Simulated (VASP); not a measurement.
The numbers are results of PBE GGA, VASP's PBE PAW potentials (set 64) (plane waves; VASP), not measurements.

The input files of a VASP run:

File POSCAR:
```
Ga36MgN36
1
    4.8683178927    -8.4321738171     0.0000000000
    4.8683178927     8.4321738171     0.0000000000
    0.0000000000     0.0000000000    10.5562839806
Ga N Mg
36 36 1
Direct
  0.2222220000   0.1111110000   0.2500000000
  0.1111110000   0.2222220000   0.0000000000
  0.2252070000   0.1151630000   0.7480360000
  0.1075820000   0.2211740000   0.4992540000
  0.2222220000   0.4444440000   0.2500000000
  0.1111110000   0.5555560000   0.0000000000
  0.2260990000   0.4435850000   0.7485860000
  0.1111110000   0.5555560000   0.5000000000
  0.2222220000   0.7777780000   0.2500000000
  0.1111110000   0.8888890000   0.0000000000
  0.2222220000   0.7777780000   0.7500000000
  0.1111110000   0.8888890000   0.5000000000
  0.5555560000   0.1111110000   0.2500000000
  0.4444440000   0.2222220000   0.0000000000
  0.5555560000   0.1111110000   0.7500000000
  0.4461440000   0.2185300000   0.4976840000
  0.5555560000   0.4444440000   0.2500000000
  0.4444440000   0.5555560000   0.0000000000
  0.5498240000   0.4400290000   0.7534860000
  0.4397140000   0.5552520000   0.4992920000
  0.5555560000   0.7777780000   0.2500000000
  0.4444440000   0.8888890000   0.0000000000
  0.5555560000   0.7777780000   0.7500000000
  0.4444440000   0.8888890000   0.5000000000
  0.8888890000   0.1111110000   0.2500000000
  0.7777780000   0.2222220000   0.0000000000
  0.8888890000   0.1111110000   0.7500000000
  0.7777780000   0.2222220000   0.5000000000
  0.8888890000   0.4444440000   0.2500000000
  0.7777780000   0.5555560000   0.0000000000
  0.8888890000   0.4444440000   0.7500000000
  0.7777780000   0.5555560000   0.5000000000
  0.8888890000   0.7777780000   0.2500000000
  0.7777780000   0.8888890000   0.0000000000
  0.8888890000   0.7777780000   0.7500000000
  0.7777780000   0.8888890000   0.5000000000
  0.2201580000   0.1095420000   0.4359970000
  0.1111110000   0.2222220000   0.1885000000
  0.2222220000   0.1111110000   0.9385000000
  0.1104420000   0.2161160000   0.6865010000
  0.2230530000   0.4445900000   0.4340300000
  0.1111110000   0.5555560000   0.1885000000
  0.2222220000   0.4444440000   0.9385000000
  0.1111110000   0.5555560000   0.6885000000
  0.2222220000   0.7777780000   0.4385000000
  0.1111110000   0.8888890000   0.1885000000
  0.2222220000   0.7777780000   0.9385000000
  0.1111110000   0.8888890000   0.6885000000
  0.5555560000   0.1111110000   0.4385000000
  0.4444440000   0.2222220000   0.1885000000
  0.5555560000   0.1111110000   0.9385000000
  0.4437440000   0.2167000000   0.6892040000
  0.5519610000   0.4441200000   0.4357410000
  0.4444440000   0.5555560000   0.1885000000
  0.5555560000   0.4444440000   0.9385000000
  0.4470490000   0.5578830000   0.6904340000
  0.5555560000   0.7777780000   0.4385000000
  0.4444440000   0.8888890000   0.1885000000
  0.5555560000   0.7777780000   0.9385000000
  0.4444440000   0.8888890000   0.6885000000
  0.8888890000   0.1111110000   0.4385000000
  0.7777780000   0.2222220000   0.1885000000
  0.8888890000   0.1111110000   0.9385000000
  0.7777780000   0.2222220000   0.6885000000
  0.8888890000   0.4444440000   0.4385000000
  0.7777780000   0.5555560000   0.1885000000
  0.8888890000   0.4444440000   0.9385000000
  0.7777780000   0.5555560000   0.6885000000
  0.8888890000   0.7777780000   0.4385000000
  0.7777780000   0.8888890000   0.1885000000
  0.8888890000   0.7777780000   0.9385000000
  0.7777780000   0.8888890000   0.6885000000
  0.3350940000   0.3360530000   0.5994280000
```

INCAR:
```
LCHARG = .FALSE.
EDIFFG = -0.03   ! ionic stop
NELECT = 288.0
NSW = 60   ! most ionic steps
PREC = Normal
ISMEAR = 0   ! Gaussian
SIGMA = 0.05
LMAXMIX = 4
ALGO = Fast
ISYM = 0
LASPH = .TRUE.   ! aspherical one-centre terms
ISIF = 2
ENCUT = 400   ! plane-wave cut-off (eV)
LREAL = Auto
SYSTEM = Ga36MgN36
LWAVE = .TRUE.
GGA = PE   ! PBE
IBRION = 2
NELMIN = 4
EDIFF = 1E-5   ! SCF stop (eV)
NELM = 100
```

KPOINTS:
```
K-points
0
gamma
1 1 1
0 0 0
```

POTCAR, in this order: Ga N Mg (PBE.64 set). Program: vasp_gam.

The resulting files:

**OUTCAR**
```
 ion  position               nearest neighbor table
   1  0.222  0.111  0.250-  37 1.96  38 1.98  50 1.98  46 1.98  16 3.23   2 3.24  14 3.24  10 3.24
                            12 3.24   4 3.24   5 3.25   9 3.25  25 3.25  33 3.25  17 3.25  13 3.25
   2  0.111  0.222  0.000-  39 1.98  43 1.98  63 1.98  38 1.99   1 3.24   5 3.24  25 3.24  27 3.24
                             7 3.24  14 3.25  26 3.25  10 3.25  34 3.25  18 3.25   6 3.25   3 3.25
   3  0.225  0.115  0.748-  40 1.93  52 1.95  48 2.01  39 2.01  73 2.44  19 3.16   7 3.19   4 3.23
                            16 3.23  15 3.24  14 3.24  12 3.24   2 3.25  27 3.26  11 3.27  10 3.27
   4  0.108  0.221  0.499-  61 1.95  40 1.98  37 2.01  41 2.01  73 2.19  25 3.21  28 3.22  36 3.22
                            27 3.23   7 3.23   3 3.23   5 3.24   8 3.24   1 3.24  20 3.24  12 3.25
   5  0.222  0.444  0.250-  41 1.94  38 1.98  54 1.98  42 1.98  20 3.21   4 3.24   2 3.24  18 3.24
                             6 3.24   8 3.24   1 3.25  29 3.25  25 3.25   9 3.25  17 3.25  21 3.25
   6  0.111  0.556  0.000-  47 1.98  67 1.98  43 1.98  42 1.99   9 3.24  11 3.24  29 3.24  31 3.24
                             5 3.24  10 3.25  18 3.25  30 3.25  22 3.25  26 3.25   2 3.25   7 3.27
   7  0.226  0.444  0.749-  56 1.96  43 2.01  44 2.02  40 2.03  73 2.41  19 3.17  20 3.19   3 3.19
                            18 3.23  23 3.23   4 3.23   2 3.24   8 3.25  27 3.26   6 3.27  11 3.27
   8  0.111  0.556  0.500-  45 1.98  65 1.98  44 1.99  41 2.00  20 3.20  11 3.24   9 3.24  29 3.24
                            31 3.24   5 3.24   4 3.24  12 3.25  32 3.25  24 3.25  28 3.25   7 3.25
   9  0.222  0.778  0.250-  46 1.98  42 1.98  58 1.98  45 1.99  10 3.24  12 3.24   6 3.24   8 3.24
                            22 3.24  24 3.24   1 3.25  33 3.25  29 3.25  13 3.25   5 3.25  21 3.25
  10  0.111  0.889  0.000-  47 1.98  39 1.98  71 1.98  46 1.99   9 3.24  11 3.24  33 3.24  35 3.24
                             1 3.24   6 3.25  22 3.25  34 3.25   2 3.25  30 3.25  14 3.25   3 3.27
  11  0.222  0.778  0.750-  48 1.98  44 1.98  60 1.98  47 1.99  10 3.24  12 3.24   6 3.24   8 3.24
                            22 3.24  24 3.24  35 3.25  31 3.25  15 3.25  23 3.25   3 3.27   7 3.27
  12  0.111  0.889  0.500-  37 1.98  45 1.98  69 1.98  48 1.99  16 3.24  11 3.24   9 3.24  33 3.24
                            35 3.24   1 3.24   3 3.24   8 3.25  24 3.25  36 3.25  32 3.25   4 3.25
  13  0.556  0.111  0.250-  62 1.98  58 1.98  50 1.98  49 1.99  16 3.19  26 3.24  28 3.24  22 3.24
                            24 3.24  14 3.24  17 3.25  25 3.25  21 3.25  29 3.25   9 3.25   1 3.25
  14  0.444  0.222  0.000-  39 1.98  55 1.98  51 1.98  50 1.99  19 3.19   1 3.24  17 3.24  13 3.24
                            15 3.24   3 3.24   2 3.25  22 3.25  10 3.25  18 3.25  26 3.25  30 3.25
  15  0.556  0.111  0.750-  52 1.94  64 1.98  60 1.98  51 1.99  16 3.23  19 3.23   3 3.24  26 3.24
                            28 3.24  22 3.24  24 3.24  14 3.24  27 3.25  23 3.25  31 3.25  11 3.25
  16  0.446  0.219  0.498-  49 1.93  53 2.01  37 2.01  52 2.02  73 2.21  13 3.19  24 3.20  28 3.21
                             1 3.23  15 3.23   3 3.23  17 3.24  12 3.24  32 3.26  19 3.28   4 3.31
  17  0.556  0.444  0.250-  53 1.96  50 1.98  66 1.98  54 1.98  16 3.24  30 3.24  32 3.24  14 3.24
                            18 3.24  13 3.25  29 3.25   1 3.25  33 3.25   5 3.25  21 3.25  20 3.25
  18  0.444  0.556  0.000-  43 1.98  59 1.98  55 1.98  54 1.99  19 3.20   7 3.23  21 3.24  23 3.24
                             5 3.24  17 3.24  22 3.25   6 3.25   2 3.25  34 3.25  30 3.25  14 3.25
  19  0.550  0.440  0.753-  55 1.95  56 1.98  52 2.00  68 2.04  73 2.43   3 3.16   7 3.17  14 3.19
                            18 3.20  15 3.23  30 3.24  23 3.26  31 3.28  16 3.28  20 3.29  32 3.29
  20  0.440  0.555  0.499-  41 1.95  57 1.98  53 2.00  56 2.02  73 2.13   7 3.19   8 3.20   5 3.21
...
```

File OSZICAR:
```
...
   6 F= -.44031535E+03 E0= -.44031535E+03  d E =-.154682E+00
       N       E                     dE             d eps       ncg     rms          rms(c)
DAV:   1    -0.440315849930E+03   -0.49813E-03   -0.11681E-01   440   0.868E-01    0.666E-02
RMM:   2    -0.440315982137E+03   -0.13221E-03   -0.19704E-03   364   0.947E-02    0.309E-02
RMM:   3    -0.440315987252E+03   -0.51144E-05   -0.28775E-04   380   0.359E-02    0.206E-02
RMM:   4    -0.440315978666E+03    0.85858E-05   -0.59865E-05   333   0.164E-02
   7 F= -.44031598E+03 E0= -.44031598E+03  d E =-.155310E+00
       N       E                     dE             d eps       ncg     rms          rms(c)
DAV:   1    -0.440345821584E+03   -0.29834E-01   -0.39753E+00   376   0.507E+00    0.403E-01
RMM:   2    -0.440351588785E+03   -0.57672E-02   -0.79811E-02   365   0.622E-01    0.190E-01
RMM:   3    -0.440352099802E+03   -0.51102E-03   -0.13278E-02   400   0.229E-01    0.141E-01
RMM:   4    -0.440351687603E+03    0.41220E-03   -0.25638E-03   364   0.109E-01    0.450E-02
RMM:   5    -0.440351695727E+03   -0.81238E-05   -0.54415E-04   401   0.486E-02    0.333E-02
RMM:   6    -0.440351695036E+03    0.69123E-06   -0.49567E-04   368   0.366E-02    0.255E-02
RMM:   7    -0.440351675778E+03    0.19257E-04   -0.95256E-05   352   0.208E-02    0.622E-03
RMM:   8    -0.440351679688E+03   -0.39098E-05   -0.38994E-05   279   0.115E-02
   8 F= -.44035168E+03 E0= -.44035168E+03  d E =-.357010E-01
       N       E                     dE             d eps       ncg     rms          rms(c)
DAV:   1    -0.440354007883E+03   -0.23321E-02   -0.12785E+00   392   0.287E+00    0.230E-01
RMM:   2    -0.440355896267E+03   -0.18884E-02   -0.26131E-02   365   0.355E-01    0.108E-01
RMM:   3    -0.440356077430E+03   -0.18116E-03   -0.44060E-03   405   0.131E-01    0.816E-02
RMM:   4    -0.440355939559E+03    0.13787E-03   -0.86026E-04   364   0.629E-02    0.269E-02
RMM:   5    -0.440355940744E+03   -0.11854E-05   -0.18214E-04   399   0.284E-02    0.212E-02
RMM:   6    -0.440355936842E+03    0.39028E-05   -0.18521E-04   361   0.224E-02    0.147E-02
RMM:   7    -0.440355930595E+03    0.62464E-05   -0.33954E-05   269   0.126E-02
   9 F= -.44035593E+03 E0= -.44035593E+03  d E =-.399519E-01
       N       E                     dE             d eps       ncg     rms          rms(c)
DAV:   1    -0.440367274894E+03   -0.11338E-01   -0.49612E+00   376   0.565E+00    0.372E-01
RMM:   2    -0.440373361400E+03   -0.60865E-02   -0.80516E-02   364   0.613E-01    0.163E-01
RMM:   3    -0.440374022442E+03   -0.66104E-03   -0.13640E-02   399   0.235E-01    0.128E-01
RMM:   4    -0.440373615284E+03    0.40716E-03   -0.22856E-03   366   0.104E-01    0.424E-02
RMM:   5    -0.440373632080E+03   -0.16796E-04   -0.59273E-04   397   0.491E-02    0.234E-02
RMM:   6    -0.440373636042E+03   -0.39620E-05   -0.20536E-04   383   0.270E-02    0.156E-02
RMM:   7    -0.440373631020E+03    0.50219E-05   -0.41172E-05   276   0.137E-02
  10 F= -.44037363E+03 E0= -.44037363E+03  d E =-.177004E-01
       N       E                     dE             d eps       ncg     rms          rms(c)
DAV:   1    -0.440373893532E+03   -0.25749E-03   -0.36072E-01   424   0.152E+00    0.100E-01
RMM:   2    -0.440374346860E+03   -0.45333E-03   -0.59899E-03   365   0.166E-01    0.443E-02
RMM:   3    -0.440374395343E+03   -0.48483E-04   -0.99970E-04   399   0.640E-02    0.346E-02
RMM:   4    -0.440374365681E+03    0.29663E-04   -0.17400E-04   365   0.286E-02    0.113E-02
RMM:   5    -0.440374366949E+03   -0.12687E-05   -0.42814E-05   277   0.136E-02
  11 F= -.44037437E+03 E0= -.44037437E+03  d E =-.184364E-01
       N       E                     dE             d eps       ncg     rms          rms(c)
DAV:   1    -0.440379979425E+03   -0.56137E-02   -0.24203E+00   376   0.397E+00    0.286E-01
RMM:   2    -0.440383359407E+03   -0.33800E-02   -0.43671E-02   364   0.456E-01    0.130E-01
RMM:   3    -0.440383750857E+03   -0.39145E-03   -0.75109E-03   403   0.172E-01    0.942E-02
RMM:   4    -0.440383559519E+03    0.19134E-03   -0.10974E-03   365   0.740E-02    0.291E-02
RMM:   5    -0.440383565982E+03   -0.64632E-05   -0.27769E-04   393   0.346E-02    0.167E-02
RMM:   6    -0.440383568514E+03   -0.25321E-05   -0.11788E-04   375   0.191E-02    0.113E-02
RMM:   7    -0.440383566022E+03    0.24923E-05   -0.24379E-05   242   0.104E-02
  12 F= -.44038357E+03 E0= -.44038357E+03  d E =-.919907E-02
       N       E                     dE             d eps       ncg     rms          rms(c)
DAV:   1    -0.440383573725E+03   -0.52104E-05   -0.20420E-03   432   0.115E-01    0.919E-03
RMM:   2    -0.440383576638E+03   -0.29134E-05   -0.45375E-05   272   0.145E-02    0.409E-03
RMM:   3    -0.440383576965E+03   -0.32642E-06   -0.72489E-06   218   0.590E-03    0.287E-03
RMM:   4    -0.440383576855E+03    0.10950E-06   -0.14917E-06   173   0.270E-03
  13 F= -.44038358E+03 E0= -.44038358E+03  d E =-.920991E-02
       N       E                     dE             d eps       ncg     rms          rms(c)
DAV:   1    -0.440385356073E+03   -0.17791E-02   -0.11081E+00   376   0.268E+00    0.192E-01
RMM:   2    -0.440386897221E+03   -0.15411E-02   -0.19347E-02   364   0.297E-01    0.834E-02
RMM:   3    -0.440387032832E+03   -0.13561E-03   -0.29758E-03   388   0.112E-01    0.615E-02
RMM:   4    -0.440386947965E+03    0.84867E-04   -0.52934E-04   365   0.507E-02    0.188E-02
RMM:   5    -0.440386955364E+03   -0.73989E-05   -0.12697E-04   397   0.232E-02    0.104E-02
RMM:   6    -0.440386956601E+03   -0.12369E-05   -0.34993E-05   261   0.116E-02
  14 F= -.44038696E+03 E0= -.44038696E+03  d E =-.337975E-02
       N       E                     dE             d eps       ncg     rms          rms(c)
DAV:   1    -0.440386957576E+03   -0.22120E-05   -0.10238E-03   408   0.817E-02    0.667E-03
RMM:   2    -0.440386959263E+03   -0.16878E-05   -0.19238E-05   237   0.953E-03    0.328E-03
RMM:   3    -0.440386959512E+03   -0.24881E-06   -0.29551E-06   205   0.393E-03    0.229E-03
RMM:   4    -0.440386959516E+03   -0.36598E-08   -0.70390E-07   159   0.195E-03
  15 F= -.44038696E+03 E0= -.44038696E+03  d E =-.338266E-02
       N       E                     dE             d eps       ncg     rms          rms(c)
DAV:   1    -0.440387520101E+03   -0.56059E-03   -0.24569E-01   376   0.127E+00    0.950E-02
RMM:   2    -0.440387830912E+03   -0.31081E-03   -0.44568E-03   364   0.148E-01    0.442E-02
RMM:   3    -0.440387858511E+03   -0.27599E-04   -0.75365E-04   399   0.558E-02    0.319E-02
RMM:   4    -0.440387837576E+03    0.20935E-04   -0.13419E-04   365   0.252E-02    0.992E-03
RMM:   5    -0.440387838317E+03   -0.74152E-06   -0.29157E-05   244   0.116E-02
  16 F= -.44038784E+03 E0= -.44038784E+03  d E =-.878802E-03
       N       E                     dE             d eps       ncg     rms          rms(c)
DAV:   1    -0.440387847558E+03   -0.99818E-05   -0.28296E-03   432   0.136E-01    0.993E-03
RMM:   2    -0.440387849831E+03   -0.22732E-05   -0.43225E-05   260   0.144E-02    0.447E-03
RMM:   3    -0.440387849849E+03   -0.17655E-07   -0.61008E-06   212   0.561E-03    0.266E-03
RMM:   4    -0.440387849713E+03    0.13549E-06   -0.11231E-06   155   0.252E-03
  17 F= -.44038785E+03 E0= -.44038785E+03  d E =-.890197E-03
       N       E                     dE             d eps       ncg     rms          rms(c)
DAV:   1    -0.440388206153E+03   -0.35630E-03   -0.11609E-01   376   0.868E-01    0.606E-02
RMM:   2    -0.440388338858E+03   -0.13271E-03   -0.19578E-03   364   0.969E-02    0.280E-02
RMM:   3    -0.440388351208E+03   -0.12350E-04   -0.33061E-04   396   0.370E-02    0.206E-02
RMM:   4    -0.440388341918E+03    0.92906E-05   -0.55751E-05   329   0.163E-02
  18 F= -.44038834E+03 E0= -.44038834E+03  d E =-.492205E-03
```

File OUTCAR:
```
------------------------ aborting loop because EDIFF is reached ----------------------------------------
  FORCE on cell =-STRESS in cart. coord.  units (eV):
  Direction    XX          YY          ZZ          XY          YZ          ZX
  --------------------------------------------------------------------------------------
  Total      -13.3893588    -12.9617498    -26.8577816      0.0228485     -0.0053535      0.0176536
  in kB      -24.7520300    -23.9615372    -49.6502203      0.0422385     -0.0098967      0.0326351
  external PRESSURE =     -32.7879292 kB  Pullay stress =       0.0000000 kB
  volume of cell :      866.68
      direct lattice vectors                 reciprocal lattice vectors
     4.868317893 -8.432173817  0.000000000     0.102704879 -0.059296690  0.000000000
     4.868317893  8.432173817  0.000000000     0.102704879  0.059296690  0.000000000
     0.000000000  0.000000000 10.556283981     0.000000000  0.000000000  0.094730305
  FREE ENERGIE OF THE ION-ELECTRON SYSTEM (eV)
  ---------------------------------------------------
  free  energy   TOTEN  =      -440.3883419178 eV

  energy  without entropy=     -440.3883419178  energy(sigma->0) =     -440.38834192

 reached required accuracy - stopping structural energy minimisation
```
(Selected blocks of OUTCAR.)

File CONTCAR:
```
Ga36MgN36
   1.00000000000000
     4.8683178927000004   -8.4321738171000007    0.0000000000000000
     4.8683178927000004    8.4321738171000007    0.0000000000000000
     0.0000000000000000    0.0000000000000000   10.5562839805999999
  Ga              N               Mg
    36    36     1
Direct
     0.2220013936059875    0.1107044761222142    0.2500174988992273
     0.1103000799167047    0.2216787216055821    0.0025070191540948
     0.2156594314894684    0.0977702784981511    0.7594704112919900
     0.0891442618835412    0.2111757117190304    0.4863325806359526
     0.2219642746167274    0.4444362227775860    0.2499141357665187
     0.1099462405039391    0.5565353922668639    0.0033989830531077
     0.2157079044293906    0.4506472309467542    0.7594543432790766
     0.1105467007833676    0.5557034069263064    0.5005316355421047
     0.2227245999099633    0.7779830589812113    0.2504695684366399
     0.1099335646040683    0.8865134192639307    0.0033817238237083
     0.2217574390706793    0.7772883099634945    0.7513220921579004
     0.1105151489903029    0.8880646007136398    0.5005581944518821
     0.5575239364421993    0.1091166824335796    0.2434715972666334
     0.4448254021922923    0.2215347527633103    0.0025655072549458
     0.5557276627055389    0.1107140704553423    0.7500932897877736
     0.4553430390921763    0.2107212276847259    0.4862164632355569
     0.5554466191882383    0.4443252263625730    0.2501145065029495
     0.4448226318726226    0.5563330600039372    0.0025054703849224
     0.5683715526477898    0.4505559426658058    0.7596145961041941
     0.4551106328167271    0.5773157630698393    0.4863436814198996
     0.5573628662521533    0.7814206944667781    0.2435468272718009
     0.4434706558996241    0.8882458434731131    0.9975669338826501
     0.5556869651008665    0.7778406073266891    0.7501227222914499
     0.4429862537057163    0.8879397412225334    0.5004662241237625
     0.8851145763574556    0.1091355781003886    0.2435645706990119
     0.7783362640575207    0.2230764547689762    0.9975326285826938
     0.8886809455001873    0.1107854810160617    0.7500864761551645
     0.7783664108068353    0.2232872178884367    0.5004094199151717
     0.8884239969946988    0.4437582210282397    0.2504485967727790
     0.7797865462603140    0.5564287853089538    0.0035167816551374
     0.8890034853262729    0.4446343434387577    0.7513431582935923
     0.7778270482057950    0.5555653342773226    0.5007089003572679
     0.8884243292253451    0.7779316435121161    0.2504626251789846
     0.7782303759444928    0.8883292273481398    0.9976289856754377
     0.8890355657636292    0.7772758455096299    0.7514837845631441
     0.7782855247147756    0.8880550171602724    0.5005062138899563
     0.2245286025886057    0.1157251519714335    0.4424594932083957
     0.1106350156986417    0.2218705985118826    0.1910299527892835
     0.2218021337312049    0.1101153172852493    0.9431700964316927
     0.1156420665546708    0.2242866881856716    0.6846638719681168
     0.2243797965002199    0.4419414102935715    0.4423296789699085
     0.1109432281641153    0.5554419746452381    0.1911918816567967
     0.2217782700848412    0.4447096962095314    0.9431880062646713
     0.1096863754435346    0.5566476157788822    0.6884131268346168
     0.2223190141984617    0.7777836053571034    0.4389416760440078
     0.1109422204134111    0.8887629827181563    0.1912171975225054
     0.2211554824829617    0.7771294966618493    0.9387732839171121
     0.1095987981233716    0.8858217944872084    0.6884301727211034
     0.5612416578615192    0.1050692251867854    0.4320849138567285
     0.4445521599244212    0.2217821515985426    0.1910410188360283
     0.5549315346711989    0.1116190622425146    0.9371069205159757
     0.4422262449686399    0.2240508127200983    0.6846765596275702
     0.5501910725525990    0.4415485387482225    0.4425721283897988
     0.4445412800465947    0.5559083014116929    0.1910441722532691
     0.5561886014106375    0.4445808836874715    0.9432846006530340
     0.4421409885161457    0.5508880226737454    0.6847167932306265
     0.5611395165401075    0.7889284732139580    0.4321926144783751
     0.4430943826810457    0.8881158709200754    0.1850394199480032
     0.5548452649726692    0.7762515165723889    0.9371419144874790
     0.4440948155078835    0.8884656877077477    0.6881338464550878
     0.8774683368802654    0.1052133083650317    0.4321942414395656
     0.7784242624269675    0.2233993752614485    0.1850453367141402
     0.8903497765369037    0.1117165574904588    0.9371036388649489
     0.7779522542722273    0.2223169129533970    0.6881209606193450
     0.8883597548663675    0.4439638300572001    0.4389647829868746
     0.7774187527919316    0.5553420568661090    0.1913210625884735
     0.8893525511498576    0.4454256162192226    0.9387939724550823
     0.7803182997934045    0.5566603331035544    0.6885216367123889
     0.8883743568384204    0.7776062263296595    0.4389623358002074
     0.7783182255131110    0.8882062975131674    0.1850826003836341
     0.8893122191107227    0.7770463666463020    0.9388985271152817
     0.7779393886412000    0.8885216129546930    0.6881879548893388
     0.3334919706636969    0.3330480363804408    0.6009544606133854
```

At this cut-off the stress carries a Pulay error, which pulls relaxed volumes low. The cell is charged, with a uniform compensating background. Its total energy and pressure therefore depend on the cell's size and on where the average potential is set, and neither is corrected here, so the printed pressure isn't a measure of the strain that the defect causes. The supercell is sampled at Γ alone, which is coarse: total energies, pressure and levels can be off, energies of defects by several tenths of an eV.

The cell is a supercell with a defect, built from GaN (wurtzite): Mg_i, charge +2. The run is not spin-polarised, so no state with unpaired spins was tried.
